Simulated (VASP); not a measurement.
# AcN (Pm-3m) in VASP: further runs

AcN is run at these levels: PBEsol; tasks: single point.

Everything below comes from runs of VASP 6.6.1. Logs are shortened: lines on timing, memory, paths and dates and some standing lists are left out, and cuts for length are marked.

## (1) The cell of the first run

Symmetry: Pm-3m, No. 221, cubic system. The conventional cell has a = 3.207 Å, b = 3.207 Å, c = 3.207 Å, α = 90.00°, β = 90.00°, γ = 90.00°. Within 3.7 Å of Ac (site symmetry m-3m) lie 8 N at 2.78 Å and 6 Ac at 3.21 Å. Within 3.7 Å of N (site symmetry m-3m) lie 8 Ac at 2.78 Å and 6 N at 3.21 Å.

## (2) Single point, PBEsol (16.50 Å³/atom)

Input file INCAR:

```
SYSTEM = AcN
PREC = Accurate
ENCUT = 600
EDIFF = 1E-6
ISMEAR = 0
SIGMA = 0.05
LREAL = .FALSE.
LASPH = .TRUE.
NELM = 200
ALGO = Normal
ISIF = 2
LWAVE = .FALSE.
LCHARG = .TRUE.
GGA = PS
LELF = .TRUE.
LVHAR = .TRUE.
NBANDS = 15
GGA_COMPAT = .FALSE.
LMAXMIX = 6
```

Input file KPOINTS:

```
regular mesh
0
G
  10 10 10
  0 0 0
```

Input file POSCAR:

```
AcN
1.0
    3.2072274090      0.0000000000      0.0000000000
    0.0000000000      3.2072274090      0.0000000000
    0.0000000000      0.0000000000      3.2072274090
Ac N
1 1
Direct
    0.0000000000      0.0000000000      0.0000000000
    0.5000000000      0.5000000000      0.5000000000
```

Potentials or basis: VASP PAW PBE potentials, release 64 (Ac, N).

Run with:

```
cat potpaw_PBE.64/Ac/POTCAR potpaw_PBE.64/N/POTCAR > POTCAR
mpirun -np 1 vasp_std > vasp.out
```

OUTCAR:

```text
SYSTEM = AcN
   PREC = Accurate
   ENCUT = 600
   EDIFF = 1E-6
   ISMEAR = 0
   LREAL = .FALSE.
   LASPH = .TRUE.
   NELM = 200
   ISIF = 2
   GGA = PS

 ion  position               nearest neighbor table
   1  0.000  0.000  0.000-
   2  0.500  0.500  0.500-

  LATTYP: Found a simple cubic cell.
 ALAT       =     3.2072274090

  Lattice vectors:

 A1 = (   3.2072274090,   0.0000000000,   0.0000000000)
 A2 = (   0.0000000000,   3.2072274090,   0.0000000000)
 A3 = (   0.0000000000,   0.0000000000,   3.2072274090)

Analysis of symmetry for initial positions (statically):
=====================================================================
 Subroutine PRICEL returns:
 Original cell was already a primitive cell.

 Routine SETGRP: Setting up the symmetry group for a
 simple cubic supercell.

 Subroutine GETGRP returns: Found 48 space group operations
 (whereof 48 operations were pure point group operations)
 out of a pool of 48 trial point group operations.

The static configuration has the point symmetry O_h .

Analysis of symmetry for dynamics (positions and initial velocities):
=====================================================================
 Subroutine PRICEL returns:
 Original cell was already a primitive cell.

 Routine SETGRP: Setting up the symmetry group for a
 simple cubic supercell.

 Subroutine GETGRP returns: Found 48 space group operations
 (whereof 48 operations were pure point group operations)
 out of a pool of 48 trial point group operations.

The dynamic configuration has the point symmetry O_h .

 Subroutine INISYM returns: Found 48 space group operations
 (whereof 48 operations are pure point group operations),
 and found     1 'primitive' translations

----------------------------------------------------------------------------------------

                                     Primitive cell

  volume of cell :      32.9905

  direct lattice vectors                    reciprocal lattice vectors
     3.207227409  0.000000000  0.000000000     0.311795789  0.000000000  0.000000000
     0.000000000  3.207227409  0.000000000     0.000000000  0.311795789  0.000000000
     0.000000000  0.000000000  3.207227409     0.000000000  0.000000000  0.311795789

  length of vectors
     3.207227409  3.207227409  3.207227409     0.311795789  0.311795789  0.311795789

  position of ions in fractional coordinates (direct lattice)
     0.000000000  0.000000000  0.000000000
     0.500000000  0.500000000  0.500000000

  ion indices of the primitive-cell ions
[... 86 lines left out ...]
   NELECT =      16.0000    total number of electrons
   NUPDOWN=      -1.0000    fix difference up-down
   EMIN   =  10.00;   EMAX   =-10.00  energy-range for DOS
   EFERMI =   0.00;   METHOD = LEGACY
   ISMEAR =     0;   SIGMA  =   0.05  broadening in eV -4-tet -1-fermi 0-gaus
   EFERMI_NEDOS =   21; number of points for ismear=-14 and -15
   IALGO  =     38    algorithm
   IMIX   =      4    mixing-type and parameters
     AMIX     =   0.40;   BMIX     =  1.00
     AMIX_MAG =   1.60;   BMIX_MAG =  1.00
  volume/ion in A,a.u.               =      16.50       111.32
  Fermi-wavevector in a.u.,A,eV,Ry     =   1.286229  2.430621 22.509286  1.654386
  Thomas-Fermi vector in A             =   2.418316
   LORBIT       =      0    0 simple, 1 ext, 2 COOP (PROOUT), +10 PAW based schemes
   GGA     = PS    functional components
   LHFCALC =     F    Hartree Fock is set to
   AEXX    =    0.0000 exact exchange contribution
   IVDW    =     0    specifies the selected vdW correction
   LEPSILON=     F    determine dielectric tensor
   LRPA    =     F    only Hartree local field effects (RPA)
 non-spin polarized calculation
 Gauss-broadening in eV      SIGMA  =   0.05
  energy-cutoff  :      600.00
  volume of cell :       32.99
 maximum number of plane-waves:      1141
 NGX is ok and might be reduce to    28
   NGX = 13   NGY = 13   NGZ = 13

 number of electron      16.0000001 magnetization

 Free energy of the ion-electron system (eV)
  ---------------------------------------------------
  ext. energy  EPLUGINS =         0.00000000
  ---------------------------------------------------
  free energy    TOTEN  =       -14.35856749 eV

  energy without entropy =      -14.35789057  energy(sigma->0) =      -14.35822903

 E-fermi :   9.1051     XC(G=0): -12.1588

 val. band max:        9.1044421298   @ k =   0.1000   0.1000   0.0000
 cond. band min:       9.2058689491   @ k =   0.1000   0.0000   0.0000
 fundamental gap:      0.1014268193
 Fermi energy:         9.1050555567

 k-point     1 :       0.0000    0.0000    0.0000
  band No.  band energies     occupation
      1     -25.5054      2.00000
      2      -3.7107      2.00000
      3      -3.7107      2.00000
      4      -3.7107      2.00000
      5      -3.5254      2.00000
      6       8.5660      2.00000
      7       8.5660      2.00000
      8       9.3278      0.00000
      9       9.3278      0.00000
     10       9.3278      0.00000
     11      13.8753      0.00000
     12      15.0033      0.00000
     13      15.0033      0.00000
     14      15.0033      0.00000
[... 401 lines left out ...]
      2      -7.0042      2.00000
      3      -4.0281      2.00000
      4      -3.7341      2.00000
      5      -1.2274      2.00000
      6       6.5969      2.00000
      7       7.9676      2.00000
      8       8.7115      2.00000
      9      10.1272      0.00000
     10      12.5895      0.00000
     11      13.8862      0.00000
     12      14.4343      0.00000
     13      15.3459      0.00000
     14      15.7304      0.00000
     15      16.7051      0.00000

 [... further k-points ...]

------------------------ aborting loop because EDIFF is reached ----------------------------------------

  FORCE on cell =-STRESS in cart. coord.  units (eV):
  Direction    XX          YY          ZZ          XY          YZ          ZX
  --------------------------------------------------------------------------------------
  -------------------------------------------------------------------------------------
  Total        1.1162951      1.1162951      1.1162951     -0.0000000      0.0000000     -0.0000000
  in kB       54.2126105     54.2126105     54.2126105     -0.0000000      0.0000000     -0.0000000
  external PRESSURE =      54.2126105 kB  Pullay stress =       0.0000000 kB

 VOLUME and BASIS-vectors are now :
 -----------------------------------------------------------------------------
  energy-cutoff  :      600.00
  volume of cell :       32.99
      direct lattice vectors                 reciprocal lattice vectors
     3.207227409  0.000000000  0.000000000     0.311795789  0.000000000  0.000000000
     0.000000000  3.207227409  0.000000000     0.000000000  0.311795789  0.000000000
     0.000000000  0.000000000  3.207227409     0.000000000  0.000000000  0.311795789

 POSITION                                       TOTAL-FORCE (eV/Angst)
 -----------------------------------------------------------------------------------
      0.00000      0.00000      0.00000         0.000000      0.000000      0.000000
      1.60361      1.60361      1.60361         0.000000      0.000000      0.000000
 -----------------------------------------------------------------------------------
    total drift:                                0.000000      0.000000      0.000000

  FREE ENERGIE OF THE ION-ELECTRON SYSTEM (eV)
  ---------------------------------------------------
  free  energy   TOTEN  =       -14.3585674852 eV

  energy  without entropy=      -14.3578905713  energy(sigma->0) =      -14.35822903
```

OSZICAR:

```text
N       E                     dE             d eps       ncg     rms          rms(c)
DAV:   1     0.138590163557E+03    0.13859E+03   -0.75818E+03  1680   0.119E+03
DAV:   2    -0.182854129513E+01   -0.14042E+03   -0.13116E+03  1855   0.270E+02
DAV:   3    -0.158971809583E+02   -0.14069E+02   -0.13220E+02  2712   0.868E+01
DAV:   4    -0.164491789444E+02   -0.55200E+00   -0.55076E+00  2493   0.178E+01
DAV:   5    -0.164586498246E+02   -0.94709E-02   -0.94658E-02  2572   0.189E+00    0.196E+01
DAV:   6    -0.145230016824E+02    0.19356E+01   -0.98585E+00  2756   0.205E+01    0.158E+01
DAV:   7    -0.143977596925E+02    0.12524E+00   -0.12186E+00  2488   0.826E+00    0.986E+00
DAV:   8    -0.143697809815E+02    0.27979E-01   -0.22602E-01  2087   0.327E+00    0.112E+00
DAV:   9    -0.143585552171E+02    0.11226E-01   -0.43480E-02  2780   0.156E+00    0.288E-01
DAV:  10    -0.143587275913E+02   -0.17237E-03   -0.26157E-03  2467   0.467E-01    0.144E-01
DAV:  11    -0.143585788918E+02    0.14870E-03   -0.95147E-04  2601   0.214E-01    0.313E-02
DAV:  12    -0.143585688881E+02    0.10004E-04   -0.11428E-04  2351   0.819E-02    0.122E-02
DAV:  13    -0.143585676184E+02    0.12697E-05   -0.84213E-06  2592   0.265E-02    0.381E-03
DAV:  14    -0.143585674852E+02    0.13318E-06   -0.68957E-07  1454   0.786E-03
   1 F= -.14358567E+02 E0= -.14358229E+02  d E =-.676914E-03
```

Wall time 23 s (1 thread of AMD EPYC 9R45 (Zen 5), shared host); peak memory 0.17 GiB.

Results:

* Free energy: -14.3586 eV
* Pressure: 5.4 GPa
* Band gap on the k mesh: zero (bands 8 and 9 overlap by 0.43 eV)

Caveat: the cell stands under pressure; the PAW data sets were made with another functional, which shifts forces and pressure a little; spin-orbit coupling is left out, which moves the levels of the heavy elements.

## (3) Single point, PBEsol (16.84 Å³/atom)

This run uses another cell than the first one, of 16.84 Å³/atom.

Input file INCAR:

```
ALGO     = Normal         # electronic algorithm
EDIFF    = 1E-6           # SCF threshold, eV
ENCUT    = 600            # plane-wave cutoff, eV
GGA      = PS             # functional
GGA_COMPAT= F            
ISIF     = 2              # what is computed and relaxed
ISMEAR   = 0              # smearing method
LASPH    = T              # aspherical terms in the spheres
LCHARG   = F              # write CHGCAR
LMAXMIX  = 6              # l up to which the mixer works
LREAL    = F              # projectors in reciprocal space
LWAVE    = F              # write WAVECAR
NBANDS   = 15             # bands
NELM     = 200            # most SCF steps
PREC     = Accurate       # precision mode
SIGMA    = 0.05           # smearing width, eV
```

Input file KPOINTS:

```
k-points
0
Gamma
  10 10 10
```

Input file POSCAR:

```
AcN
1.0
    3.2293469177      0.0000000000      0.0000000000
    0.0000000000      3.2293469177      0.0000000000
    0.0000000000      0.0000000000      3.2293469177
Ac N
1 1
Direct
    0.0000000000      0.0000000000      0.0000000000
    0.5000000000      0.5000000000      0.5000000000
```

Potentials or basis: VASP PAW PBE potentials, release 64 (Ac, N).

Run with:

```
cat potpaw_PBE.64/Ac/POTCAR potpaw_PBE.64/N/POTCAR > POTCAR
mpirun -np 1 vasp_std > vasp.out
```

Wall time 23 s (1 thread of AMD EPYC 9R45 (Zen 5), shared host); peak memory 0.17 GiB.

It converged, with:

| Quantity | Value |
| --- | --- |
| Free energy | -14.3763 eV |
| Pressure | 2.6 GPa |
| Band gap on the k mesh | zero (bands 8 and 9 overlap by 0.39 eV) |

Levels at points of the mesh, in eV from the Fermi level:
| k point | band 4 | band 5 | band 6 | band 7 | band 8 | band 9 | band 10 | band 11 | band 12 | band 13 |
| --- | --- | --- | --- | --- | --- | --- | --- | --- | --- | --- |
| (0.00, 0.00, 0.00) | -12.91 | -12.58 | -0.52 | -0.52 | 0.20 | 0.20 | 0.20 | 4.49 | 5.85 | 5.85 |
| (0.50, 0.00, 0.00) | -12.37 | -10.06 | -3.85 | -1.15 | -1.15 | 0.77 | 3.47 | 5.28 | 6.26 | 6.26 |
| (0.50, 0.50, 0.00) | -12.26 | -11.96 | -0.92 | -0.92 | -0.46 | 1.49 | 2.94 | 5.44 | 5.44 | 5.83 |
| (0.50, 0.50, 0.50) | -15.18 | -11.52 | -4.39 | -4.39 | -4.39 | 6.52 | 6.52 | 6.52 | 7.31 | 7.95 |

Caveat: the PAW data sets were made with another functional, which shifts forces and pressure a little; spin-orbit coupling is left out, which moves the levels of the heavy elements.

(Part 1 of 2 ends here.)

The gap in the log of VASP goes by the Fermi energy; the results here count the filled bands.